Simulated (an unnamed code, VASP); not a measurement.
**Tc (zigzag Tc chain): VASP beside the unnamed code**

Aim: how closely do two programs agree when they are given the same cell, functional and k mesh? The structure shown is the start of the unnamed-code relaxation below; VASP solves that cell, so the two are compared at the walk's first step.

Method: plane waves, with VASP 6.6.1 beside it; PBE, LDA and r2SCAN, in the unnamed code.

In doubt: warnings of the run leave room for a lower electronic state, so energies may not be the lowest and differences between runs may mislead.

### 1. The starting structure

The cell holds 2 atoms: 2 Tc. Cell: a = 9.000 Å, b = 7.500 Å, c = 4.932 Å, α = 90.0°, β = 90.0°, γ = 90.0°. Vacuum lies along a and b. The structure's axis is c.

### 2. The unnamed code: relaxation, PBE

The unnamed code runs on its default PAW (the set named soft_2) files.

The two programs are compared at the cell with which this relaxation starts, whose forces are those of its first step.

File input.yaml:

```yaml
crystal:
  lattice:
    - [9.0, 0.0, 0.0]
    - [0.0, 7.5, 0.0]
    - [0.0, 0.0, 4.9321452537]
  atoms:
    - { symbol: Tc, position: [0.427153663, 0.5, 0.0], spin: 2.0 }
    - { symbol: Tc, position: [0.572846337, 0.5, 0.5], spin: -2.0 }
magnetization:
  spin_polarized: true
kpoints:
  mp_grid: { grid: [1, 1, 17] }
scf:
  occupations: { method: fermi_dirac, width: 0.05 }
hamiltonian:
  xc: pbe
relax:
  cell: { fix: [a, b, alpha, beta, gamma] }
  max_steps: 60
```

Run with:

```sh
dft run input.yaml --threads 4 --pin off --max-ram 8192MiB --backend cpu --events-out ev --progress --plain --runs-dir out
```

Numbers of over 12 decimals in the logs are rounded to 6 here.

What it wrote:

```text
Engine: dft, x86_64-unknown-linux-gnu
Pseudopotentials: kind: paw
Pseudopotential: Tc, paw, valence charge 15, recommended cutoff 500 eV (normal), Tc.paw
Functional definition: PBE
  parameter kappa = 0.804
  parameter beta = 0.066725
  exchange = pbe_x(kappa = kappa, mu = beta*pi^2/3)
  correlation = pbe_c(beta = beta)
Crystal: 2 atoms, lattice volume = 332.920 Å³
Basis set: ecut = 500 eV, 8443 PW (Γ), exchange–correlation on 144×120×72 points (8 copies of the dense FFT grid, shifted against one another)
Bands: 21, of which v1, the nominal top of the filled ones, is band 15 counted from 1 (14 counted from 0)
Symmetry: 4 space group operations
Space group: Pmm2 (ITA 25), of the structure as read, at distance tolerance 6.9e-5 Å
Magnetic group: BNS 51.293 (UNI 391), of the structure as read, at distance tolerance 6.9e-5 Å
k-points: 9 of 17
Non-local potential: Tc, projectors of the file, l = 0: 3, l = 1: 3, l = 2: 2, l = 3: 2
PAW form: soft (Blöchl's): semilocal exchange-correlation on the pseudo side does not see the compensation charge
PAW one-centre angular grid: Tc, 590 points (default); XC on 64 Gauss nodes
Initial density: superposition of atomic densities (neutral atoms: chi_scale 0, normalization atom)
Starting moments: Σ|m| = 4 μB on 2 of 2 sites
Starting magnetic order: antiferromagnet; an inversion exchanges its spin sublattices: spin-degenerate at every k-point
Initial wavefunctions: pseudopotential atomic-orbital guess
Functional: x = pbe(κ = 0.804, μ = 0.219515), c = pbe(β = 0.066725)
SCF iter   1: F=—  HF=-10785.802529 eV  |F-HF|=—  |Δ(HF+E_count)|=         —  Δρ=1.45e-2 (↑1.45e-2 ↓1.45e-2)  dr2=3.68e0  dr2_m=2.87e-1  M=0.000 μB ∫|m|=4.898 μB  β_m=0.30  ethr=3.10e-3  ⟨swp⟩=6.2  Hψ=1852  notcnv=0
Mixer restart at iter 1: flushing history
preconditioner: auto → LDOS  [metal: Δε(μ)=0.064 eV  Ē_g=2.562 eV  σ=0.050 eV  W_gap=0.31  n_scr=38 (ndim 8)  ℏωp=7.6 eV  f_vac=0.632  D(μ)=9.41/eV (n_scr^D=72)]
spin=Collinear: LDOS preconditioning applied to the charge; magnetization (m = ρ↑ − ρ↓) channel mixes plain (no charge-response kernel on spin).
SCF iter   2: F=—  HF=-10785.770639 eV  |F-HF|=—  |Δ(HF+E_count)|=   3.19e-2  Δρ=1.13e-2 (↑1.13e-2 ↓1.13e-2)  dr2=1.98e0  dr2_m=2.05e-1  M=0.000 μB ∫|m|=5.175 μB  β_m=0.65  ethr=3.10e-3  ⟨swp⟩=3.0  Hψ=718  notcnv=0
SCF iter   3: F=—  HF=-10786.058194 eV  |F-HF|=—  |Δ(HF+E_count)|=   2.88e-1  Δρ=4.07e-3 (↑4.07e-3 ↓4.07e-3)  dr2=2.65e-2  dr2_m=4.12e-2  M=-0.001 μB ∫|m|=6.206 μB  β_m=0.82  ethr=3.10e-3  ⟨swp⟩=3.4  Hψ=763  notcnv=0
SCF iter   4: F=—  HF=-10786.220884 eV  |F-HF|=—  |Δ(HF+E_count)|=         —  Δρ=4.32e-3 (↑4.32e-3 ↓4.31e-3)  dr2=6.04e-3  dr2_m=5.50e-2  M=-0.001 μB ∫|m|=6.831 μB  β_m=0.82  ethr=8.83e-5  ⟨swp⟩=2.7  Hψ=862  notcnv=0
Mixer restart at iter 4: flushing history
SCF iter   5: F=—  HF=-10786.224537 eV  |F-HF|=—  |Δ(HF+E_count)|=   3.65e-3  Δρ=1.90e-3 (↑1.90e-3 ↓1.90e-3)  dr2=2.03e-3  dr2_m=1.03e-2  M=-0.000 μB ∫|m|=6.987 μB  β_m=0.91  ethr=2.01e-5  ⟨swp⟩=2.0  Hψ=738  notcnv=0
SCF iter   6: F=—  HF=-10786.228982 eV  |F-HF|=—  |Δ(HF+E_count)|=   4.44e-3  Δρ=5.13e-4 (↑5.13e-4 ↓5.11e-4)  dr2=8.98e-4  dr2_m=4.17e-4  M=-0.000 μB ∫|m|=7.125 μB  β_m=0.95  ethr=6.77e-6  ⟨swp⟩=2.4  Hψ=763  notcnv=0
SCF iter   7: F=—  HF=-10786.229623 eV  |F-HF|=—  |Δ(HF+E_count)|=   6.42e-4  Δρ=3.24e-4 (↑3.24e-4 ↓3.23e-4)  dr2=2.02e-4  dr2_m=1.97e-4  M=-0.000 μB ∫|m|=7.147 μB  β_m=0.98  ethr=2.99e-6  ⟨swp⟩=2.0  Hψ=696  notcnv=0
SCF iter   8: F=—  HF=-10786.230420 eV  |F-HF|=—  |Δ(HF+E_count)|=   7.97e-4  Δρ=1.17e-4 (↑1.17e-4 ↓1.16e-4)  dr2=6.49e-5  dr2_m=2.19e-5  M=-0.000 μB ∫|m|=7.181 μB  β_m=0.99  ethr=6.73e-7  ⟨swp⟩=2.2  Hψ=696  notcnv=0
[...]
SCF 1 converged in 12 iterations: F = -10786.230494 eV  dr2 = 9.27e-9
  greatest PAW one-centre occupation: 0.990 electrons in one spin orbital (limit 2), on the Tc atom at site 1 (counted from 0), in its partial waves of l = 0
[...]
spin=Collinear: LDOS preconditioning applied to the charge; magnetization (m = ρ↑ − ρ↓) channel mixes plain (no charge-response kernel on spin).
[...]
the starting moments were not kept: the SCF closed with an absolute magnetisation of 2.9e-7 μB, where they sum to 4 μB in size (2 sites). That is at most 0.1 of that sum. Measured as dr2_m measures the in/out step, that magnetisation stands 1.3e-14 eV from none, at or under the dr2_threshold of 2.0e-11 eV: it is no larger than a step whose dr2_m would equal this threshold.
SCF 14 converged in 12 iterations: F = -10789.657654 eV  dr2 = 4.48e-14
relax step  14: F+E_penalty+E_count = -10789.65765388 eV  Δ(F+E_penalty+E_count) = -2.103e-4 eV  max|allowed force component| = 4.694e-3 eV/Å  Δτ_max = 0.0031 Å  P = -0.113 GPa  Ω = 225.064 Å³  energy of the carried Pulay correction = +7.039e-4 eV  fix = [a, b, alpha, beta, gamma]  reactions: a -0.089, b -0.256 GPa  (12 SCF iters, accepted)
Basis set: ecut = 500 eV, 5743 PW (Γ), exchange–correlation on 144×120×50 points (8 copies of the dense FFT grid, shifted against one another)
Initial wavefunctions: pseudopotential atomic-orbital guess (no wavefunctions were taken with the density)
iter 1 solved again at ethr=3.19e-7 eV; its pass at ethr=3.10e-3 eV (dr2=9.58e-5 eV) is discarded
SCF iter   1: F=—  HF=-10789.656569 eV  |F-HF|=—  |Δ(HF+E_count)|=         —  Δρ=5.78e-5 (↑5.78e-5 ↓5.78e-5)  dr2=4.77e-6  dr2_m=8.34e-14  M=-0.000 μB ∫|m|=0.000 μB  β_m=0.65  ethr=3.19e-7  ⟨swp⟩=3.3  Hψ=2806  notcnv=0
preconditioner: auto → LDOS  [metal: Δε(μ)=0.032 eV  Ē_g=4.100 eV  σ=0.050 eV  W_gap=0.16  n_scr=10 (ndim 8)  ℏωp=9.3 eV  f_vac=0.657  D(μ)=3.47/eV (n_scr^D=14)]
spin=Collinear: LDOS preconditioning applied to the charge; magnetization (m = ρ↑ − ρ↓) channel mixes plain (no charge-response kernel on spin).
SCF iter   2: F=—  HF=-10789.656609 eV  |F-HF|=—  |Δ(HF+E_count)|=   3.93e-5  Δρ=2.90e-5 (↑2.90e-5 ↓2.90e-5)  dr2=5.58e-6  dr2_m=1.75e-14  M=-0.000 μB ∫|m|=0.000 μB  β_m=0.30  ethr=1.59e-8  ⟨swp⟩=2.4  Hψ=608  notcnv=0
SCF iter   3: F=—  HF=-10789.656602 eV  |F-HF|=—  |Δ(HF+E_count)|=   6.37e-6  Δρ=3.66e-5 (↑3.66e-5 ↓3.66e-5)  dr2=3.96e-6  dr2_m=1.55e-14  M=-0.000 μB ∫|m|=0.000 μB  β_m=0.21  ethr=1.59e-8  ⟨swp⟩=2.2  Hψ=436  notcnv=0
SCF iter   4: F=—  HF=-10789.656609 eV  |F-HF|=—  |Δ(HF+E_count)|=   6.48e-6  Δρ=7.48e-6 (↑7.48e-6 ↓7.47e-6)  dr2=1.40e-7  dr2_m=6.57e-14  M=0.000 μB ∫|m|=0.000 μB  β_m=0.43  ethr=1.32e-8  ⟨swp⟩=2.8  Hψ=616  notcnv=0
SCF iter   5: F=—  HF=-10789.656609 eV  |F-HF|=—  |Δ(HF+E_count)|=   1.62e-7  Δρ=3.99e-6 (↑3.99e-6 ↓3.99e-6)  dr2=4.67e-8  dr2_m=3.70e-14  M=0.000 μB ∫|m|=0.000 μB  β_m=0.64  ethr=4.68e-10  ⟨swp⟩=2.1  Hψ=456  notcnv=0
SCF iter   6: F=—  HF=-10789.656609 eV  |F-HF|=—  |Δ(HF+E_count)|=   7.86e-8  Δρ=3.74e-7 (↑3.74e-7 ↓3.74e-7)  dr2=7.63e-10  dr2_m=1.13e-14  M=0.000 μB ∫|m|=0.000 μB  β_m=0.79  ethr=1.56e-10  ⟨swp⟩=2.1  Hψ=508  notcnv=0
SCF iter   7: F=—  HF=-10789.656609 eV  |F-HF|=—  |Δ(HF+E_count)|=   1.67e-9  Δρ=1.02e-7 (↑1.02e-7 ↓1.02e-7)  dr2=6.27e-11  dr2_m=4.13e-15  M=0.000 μB ∫|m|=0.000 μB  β_m=0.79  ethr=2.54e-12  ⟨swp⟩=3.0  Hψ=750  notcnv=0
SCF iter   8: F=—  HF=-10789.656609 eV  |F-HF|=—  |Δ(HF+E_count)|=  1.49e-10  Δρ=5.53e-8 (↑5.47e-8 ↓5.53e-8)  dr2=3.18e-11  dr2_m=5.82e-16  M=0.000 μB ∫|m|=0.000 μB  β_m=0.62  ethr=1.00e-12  ⟨swp⟩=2.0  Hψ=430  notcnv=0
SCF iter   9: F=-10789.656609 eV  HF=-10789.656609 eV  |F-HF|=7.28e-12  |Δ(HF+E_count)|=  7.28e-12  Δρ=7.22e-9 (↑7.22e-9 ↓7.22e-9)  dr2=3.56e-13  dr2_m=1.54e-16  M=0.000 μB ∫|m|=0.000 μB  ethr=1.00e-12  ⟨swp⟩=5.0  Hψ=1553  notcnv=0
the starting moments were not kept: the SCF closed with an absolute magnetisation of 1.1e-7 μB, where they sum to 4 μB in size (2 sites). That is at most 0.1 of that sum. Measured as dr2_m measures the in/out step, that magnetisation stands 2.2e-15 eV from none, at or under the dr2_threshold of 2.0e-11 eV: it is no larger than a step whose dr2_m would equal this threshold.
SCF 15 converged in 9 iterations: F = -10789.656609 eV  dr2 = 3.56e-13
relax step  15: F+E_penalty+E_count = -10789.65660912 eV  Δ(F+E_penalty+E_count) = +1.045e-3 eV  max|allowed force component| = 3.804e-3 eV/Å  Δτ_max = 0.0000 Å  P = -0.112 GPa  Ω = 225.064 Å³  fix = [a, b, alpha, beta, gamma]  reactions: a -0.088, b -0.255 GPa  stress off target by 6.64e-3 GPa on what of the cell is left free  SCF on the basis re-selected at this cell (its energy is not comparable with the rows above)  (9 SCF iters)
basis re-selected at this cell: Δ(F+E_penalty+E_count) = +1.045e-3 eV, ΔP = +0.001 GPa vs the last step (what re-selecting the basis moved, of the pressure what is left beyond the Pulay correction that the steps carried, after the strain that the cell walked since its last selection, with what the two solves' SCF thresholds leave and, on support functions, any second-order correction that the steps lacked; it is no measure of the basis error at this ecutwfc). The dense FFT grid was sized anew with the basis: this SCF ran on 72×60×25 points, the steps before it on 72×60×36, so part of this shift can come from that change (see relax.cell in the input reference). [rest of the remark cut]
SCF converged after 9 iterations
Magnetization: 0.0000 μB (15.0000 up, 15.0000 down)
Absolute magnetization: 0.0000 μB (∫|ρ↑−ρ↓|, with the PAW one-centre terms)
Spin contamination: 0.0000 ħ² per cell (⟨S²⟩ above its minimum at these occupations)
Per-site moments (μB) at R_I (Å): [(3.6850264306705965e-8, 0.899524), (2.8372974681463523e-8, 0.899524)]
Free energy (F): -10789.656609 eV
Harris-Foulkes:  -10789.656609 eV  (|F-HF|=7.28e-12)
Internal energy: -10789.629010 eV  (E = F + TS)
E sigma→0 (E₀):  -10789.642809 eV
Entropy (-TS):   -0.027600 eV (-13.800 meV/atom)
Fermi energy:    -0.156699 eV
--- Per-component energies (eV) ---
  E_band       = -780.501563
  E_kinetic    = 1251.426998
  E_local      = -8951.617183  (includes V_loc(G=0)·N_el)
  E_nonlocal   = 574.166059
  E_hartree    = 3584.428720
  E_xc         = -473.800241
  E_vxc        = -582.513737  (∫ρ·V_xc dr)
  E_paw        = -6556.974011  (= ΣΔE_a)
  E_vpaw       = -240.821059  (= ΣTr[D̂ρ^β])
  E_aug_tail   = -0.000057  (compensation charges beyond the density's cutoff)
  E_ewald      = -217.259292
  E_smearing   = -0.027600  (= −TS)
  E_closure    = -0.000000  (closes the sum)
  Σ components = -10789.656609   (vs F -10789.656609, Δ=0.00e0)
--- Forces (eV/Å), atoms counted from 1 ---
  atom   1  Tc     0.00380405     0.00000000     0.00000000
  atom   2  Tc    -0.00380441     0.00000000     0.00000000
  max |Σ_I F_I| component: 3.52e-7 eV/Å
--- Stress (GPa, compression-positive) ---
       -0.087627       0.000000       0.000000
        0.000000      -0.254958       0.000000
        0.000000       0.000000       0.006636
  P = ⅓ Tr σ = -0.1120 GPa (-1.120 kbar)
--- Relaxed structure (14 steps of the walk, 13 accepted, 1 SCFs on fresh bases) ---
  F+E_penalty+E_count = -10789.65660912 eV   max|allowed force component| = 3.804e-3 eV/Å   (the final SCF, on the basis selected at the relaxed cell)
  cell:  # Å, volume = 225.0638 Å³
    - [9.0, 0.0, 0.0]
    - [0.0, 7.5, 0.0]
    - [0.0, 0.0, 3.334278]
  atoms:
    - { symbol: Tc, position: [0.421906, 0.5, 0.0] }
    - { symbol: Tc, position: [0.578094, 0.5, 0.500000] }
```

Elapsed: 2.1 min, on 4 threads of Intel Xeon Platinum 8488C (Sapphire Rapids), shared host.

[end of part 1 of 3]

[Lines on the potential files, build, host, timing and source positions are cut from VASP's logs without a mark.]

[Logs are printed without paths, hosts, clocks, repeated set-up lines and the standing remarks that a program may print on its own settings, such as how far it seeks lower states.]

[Hosts, paths, dates, database ids (printed as entryN), source tags and the programs' standing remarks are cut or masked in the printed files.]

[VASP runs that did not converge can be left out without a line of their own.]
